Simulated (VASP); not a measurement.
# TiTc3 (Pm-3m) in VASP: relaxation of cell and atoms with PBEsol

Aim: the relaxation of cell and atoms of TiTc3 with PBEsol.

All numbers are computed with VASP 6.6.1; they aren't measurements. Logs are shortened: lines on timing, memory, paths and dates and some standing lists are left out, and cuts for length are marked.

### Step 1. The cell of the first run

The structure is cubic, space group Pm-3m (No. 221). Conventional cell: a = 3.861 Å, b = 3.861 Å, c = 3.861 Å, α = 90.00°, β = 90.00°, γ = 90.00°. Tc (site symmetry 4/mmm) has 8 Tc at 2.73 Å and 4 Ti at 2.73 Å within 3.6 Å. Within 3.6 Å of Ti (site symmetry m-3m) lie 12 Tc at 2.73 Å.

### Step 2. Relaxation of cell and atoms, PBEsol

Contents of INCAR:

```
SYSTEM = TiTc3
PREC = Accurate
ENCUT = 500
EDIFF = 1E-7
ISMEAR = 1
SIGMA = 0.05
LREAL = .FALSE.
LASPH = .TRUE.
NELM = 120
ALGO = Normal
ISIF = 3
LWAVE = .FALSE.
LCHARG = .FALSE.
GGA = PS
IBRION = 2
NSW = 80
EDIFFG = -0.01
GGA_COMPAT = .FALSE.
NELMIN = 4
```

Contents of KPOINTS:

```
Automatic mesh
0
G
  5 5 5
  0 0 0
```

Contents of POSCAR:

```
TiTc3
1.0
    3.8612762448      0.0000000000      0.0000000000
    0.0000000000      3.8612762448      0.0000000000
    0.0000000000      0.0000000000      3.8612762448
Tc Ti
3 1
Direct
    0.0000000000      0.0000000000      0.0000000000
    0.0000000000      0.5000000000      0.5000000000
    0.5000000000      0.0000000000      0.5000000000
    0.5000000000      0.5000000000      0.0000000000
```

Potentials or basis: VASP PAW PBE potentials, release 64 (Tc_pv, Ti_sv).

Command:

```sh
$ cat potpaw_PBE.64/Tc_pv/POTCAR potpaw_PBE.64/Ti_sv/POTCAR > POTCAR
$ mpirun -np 1 vasp_std > vasp.out
```

OUTCAR:

```text
SYSTEM = TiTc3
   PREC = Accurate
   ENCUT = 500
   EDIFF = 1E-7
   ISMEAR = 1
   LREAL = .FALSE.
   LASPH = .TRUE.
   NELM = 120
   ISIF = 3
   GGA = PS
   IBRION = 2
   NSW = 80
   EDIFFG = -0.01
   NELMIN = 4

 ion  position               nearest neighbor table
   1  0.000  0.000  0.000-   2 2.73   3 2.73   4 2.73   2 2.73   3 2.73   2 2.73   4 2.73   2 2.73
                             3 2.73   4 2.73   3 2.73   4 2.73
   2  0.000  0.500  0.500-   1 2.73   3 2.73   4 2.73   1 2.73   4 2.73   1 2.73   3 2.73   1 2.73
                             3 2.73   4 2.73   4 2.73   3 2.73
   3  0.500  0.000  0.500-   1 2.73   2 2.73   4 2.73   1 2.73   4 2.73   2 2.73   4 2.73   4 2.73
                             1 2.73   2 2.73   1 2.73   2 2.73
   4  0.500  0.500  0.000-   1 2.73   2 2.73   3 2.73   2 2.73   3 2.73   1 2.73   3 2.73   3 2.73
                             1 2.73   2 2.73   2 2.73   1 2.73

  LATTYP: Found a simple cubic cell.
 ALAT       =     3.8612762448

  Lattice vectors:

 A1 = (   3.8612762448,   0.0000000000,   0.0000000000)
 A2 = (   0.0000000000,   3.8612762448,   0.0000000000)
 A3 = (   0.0000000000,   0.0000000000,   3.8612762448)

Analysis of symmetry for initial positions (statically):
=====================================================================
 Subroutine PRICEL returns:
 Original cell was already a primitive cell.

 Routine SETGRP: Setting up the symmetry group for a
 simple cubic supercell.

 Subroutine GETGRP returns: Found 48 space group operations
 (whereof 16 operations were pure point group operations)
 out of a pool of 48 trial point group operations.

The static configuration has the point symmetry D_4h.
 The point group associated with its full space group is O_h .

Analysis of symmetry for dynamics (positions and initial velocities):
=====================================================================
 Subroutine PRICEL returns:
 Original cell was already a primitive cell.

 Routine SETGRP: Setting up the symmetry group for a
 simple cubic supercell.

 Subroutine GETGRP returns: Found 48 space group operations
 (whereof 16 operations were pure point group operations)
 out of a pool of 48 trial point group operations.

The dynamic configuration has the point symmetry D_4h.
 The point group associated with its full space group is O_h .

 Subroutine INISYM returns: Found 48 space group operations
 (whereof 16 operations are pure point group operations),
 and found     1 'primitive' translations

----------------------------------------------------------------------------------------

                                     Primitive cell

  volume of cell :      57.5695

[... 71 lines left out ...]
   ISPIN  =      1    spin polarized calculation?
   LNONCOLLINEAR =      F non collinear calculations
   LSORBIT =      F    spin-orbit coupling
   LASPH  =      T    aspherical Exc in radial PAW
   ENCUT  =  500.0 eV  36.75 Ry    6.06 a.u.   7.04  7.04  7.04*2*pi/ulx,y,z
   NELM   =    120;   NELMIN=  4; NELMDL= -5     # of ELM steps
   EDIFF  = 0.1E-06   stopping-criterion for ELM
   LREAL  =      F    real-space projection
   EDIFFG = -.1E-01   stopping-criterion for IOM
   NSW    =     80    number of steps for IOM
   IBRION =      2    ionic relax: 0-MD 1-quasi-New 2-CG
   NFREE  =      1    steps in history (QN), initial steepest desc. (CG)
   ISIF   =      3    stress and relaxation
   ISYM   =      2    0-nonsym 1-usesym 2-fastsym
   POTIM  = 0.5000    time-step for ionic-motion
   TEBEG  =    0.0;   TEEND  =   0.0 temperature during run
   PSTRESS=    0.0 pullay stress
   NELECT =      51.0000    total number of electrons
   NUPDOWN=      -1.0000    fix difference up-down
   EMIN   =  10.00;   EMAX   =-10.00  energy-range for DOS
   EFERMI =   0.00;   METHOD = LEGACY
   ISMEAR =     1;   SIGMA  =   0.05  broadening in eV -4-tet -1-fermi 0-gaus
   EFERMI_NEDOS =   21; number of points for ismear=-14 and -15
   IALGO  =     38    algorithm
   IMIX   =      4    mixing-type and parameters
     AMIX     =   0.40;   BMIX     =  1.00
     AMIX_MAG =   1.60;   BMIX_MAG =  1.00
  volume/ion in A,a.u.               =      14.39        97.12
  Fermi-wavevector in a.u.,A,eV,Ry     =   1.572295  2.971207 33.635117  2.472111
  Thomas-Fermi vector in A             =   2.673751
   LORBIT       =      0    0 simple, 1 ext, 2 COOP (PROOUT), +10 PAW based schemes
   GGA     = PS    functional components
   LHFCALC =     F    Hartree Fock is set to
   AEXX    =    0.0000 exact exchange contribution
   IVDW    =     0    specifies the selected vdW correction
   LEPSILON=     F    determine dielectric tensor
   LRPA    =     F    only Hartree local field effects (RPA)
 conjugate gradient relaxation of ions
 non-spin polarized calculation
 Methfessel and Paxton  Order N= 1 SIGMA  =   0.05
  energy-cutoff  :      500.00
  volume of cell :       57.57
 maximum number of plane-waves:      1475
   NGX = 15   NGY = 15   NGZ = 15

--------------------------------------- Ionic step        1  -------------------------------------------

 number of electron      50.9999997 magnetization

 Free energy of the ion-electron system (eV)
  ---------------------------------------------------
  ext. energy  EPLUGINS =         0.00000000
  ---------------------------------------------------
  free energy    TOTEN  =       -42.07950000 eV

  energy without entropy =      -42.07932827  energy(sigma->0) =      -42.07944275

------------------------ aborting loop because EDIFF is reached ----------------------------------------

  FORCE on cell =-STRESS in cart. coord.  units (eV):
  Direction    XX          YY          ZZ          XY          YZ          ZX
  --------------------------------------------------------------------------------------
  -------------------------------------------------------------------------------------
  Total       -0.1877122     -0.1877122     -0.1877122      0.0000000      0.0000000      0.0000000
  in kB       -5.2240877     -5.2240877     -5.2240877      0.0000000      0.0000000      0.0000000
  external PRESSURE =      -5.2240877 kB  Pullay stress =       0.0000000 kB
[... 63 lines left out ...]
--------------------------------------- Ionic step        3  -------------------------------------------

 number of electron      50.9999997 magnetization

 Free energy of the ion-electron system (eV)
  ---------------------------------------------------
  ext. energy  EPLUGINS =         0.00000000
  ---------------------------------------------------
  free energy    TOTEN  =       -42.07968996 eV

  energy without entropy =      -42.07938854  energy(sigma->0) =      -42.07958949

 E-fermi :  12.1177     XC(G=0): -13.5824

 val. band max:       12.0972253938   @ k =   0.4000   0.0000   0.0000
 cond. band min:      12.1279416345   @ k =   0.4000   0.4000   0.0000
 fundamental gap:      0.0307162407
 Fermi energy:        12.1177364423

 k-point     1 :       0.0000    0.0000    0.0000
  band No.  band energies     occupation
      1     -44.2037      2.00000
      2     -27.1158      2.00000
      3     -27.1158      2.00000
      4     -27.1158      2.00000
      5     -26.5559      2.00000
      6     -26.5559      2.00000
[... 350 lines left out ...]
  FREE ENERGIE OF THE ION-ELECTRON SYSTEM (eV)
  ---------------------------------------------------
  free  energy   TOTEN  =       -42.0796899638 eV

  energy  without entropy=      -42.0793885448  energy(sigma->0) =      -42.07958949

 reached required accuracy - stopping structural energy minimisation
```

CONTCAR:

```text
TiTc3
   1.00000000000000
     3.8586923747548885    0.0000000000000000    0.0000000000000000
     0.0000000000000000    3.8586923747548885    0.0000000000000000
    -0.0000000000000000    0.0000000000000000    3.8586923747548885
  Tc              Ti
     3     1
Direct
     0.0000000000000000    0.0000000000000000    0.0000000000000000
     0.0000000000000000    0.5000000000000000    0.5000000000000000
     0.5000000000000000    0.0000000000000000    0.5000000000000000
     0.5000000000000000    0.5000000000000000    0.0000000000000000

  0.00000000E+00  0.00000000E+00  0.00000000E+00
  0.00000000E+00  0.00000000E+00  0.00000000E+00
  0.00000000E+00  0.00000000E+00  0.00000000E+00
  0.00000000E+00  0.00000000E+00  0.00000000E+00
```

It took 49 s on 1 thread of Intel Xeon (Emerald Rapids), shared host; peak memory 0.16 GiB.

Results:

```yaml
Free_energy: -42.0797 eV
Relaxed_volume: 14.36 Å³/atom
Relaxed_cell: a = 3.859 Å, b = 3.859 Å, c = 3.859 Å, α = 90.00°, β = 90.00°, γ = 90.00°
Space_group_after_relaxing_to_0.1_Å: Pm-3m (No. 221)
Energy_gained_by_relaxing: 0.0 meV/atom
Ionic_steps: 3
Pressure_after_relaxing: 0.0 GPa
Band_gap_on_the_k_mesh: zero (an odd number of electrons rules out a gap without spin polarisation)
```

Step by step:
```csv
step,energy change (eV),largest force (eV/Å),pressure (GPa),volume (Å³)
1,0.0000,0.0000,-0.52,57.57
2,0.0009,0.0000,1.28,57.18
3,-0.0002,0.0000,0.01,57.45
```

Final structure:
```
Tc Ti
1.0
     3.85869    0.00000    0.00000
     0.00000    3.85869    0.00000
     0.00000    0.00000    3.85869
Tc Ti
3 1
Direct
  0.00000 0.00000 0.00000
  0.00000 0.50000 0.50000
  0.50000 0.00000 0.50000
  0.50000 0.50000 0.00000
```

Levels at points of the mesh, in eV from the Fermi level:
| k point | band 22 | band 23 | band 24 | band 25 | band 26 | band 27 | band 28 | band 29 |
| --- | --- | --- | --- | --- | --- | --- | --- | --- |
| (0.00, 0.00, 0.00) | -1.15 | -1.15 | 1.26 | 1.26 | 2.86 | 3.50 | 3.50 | 3.50 |

Caveat: the PAW data sets were made with another functional, which shifts forces and pressure a little.

The gap in the log of VASP goes by the Fermi energy; the results here count the filled bands.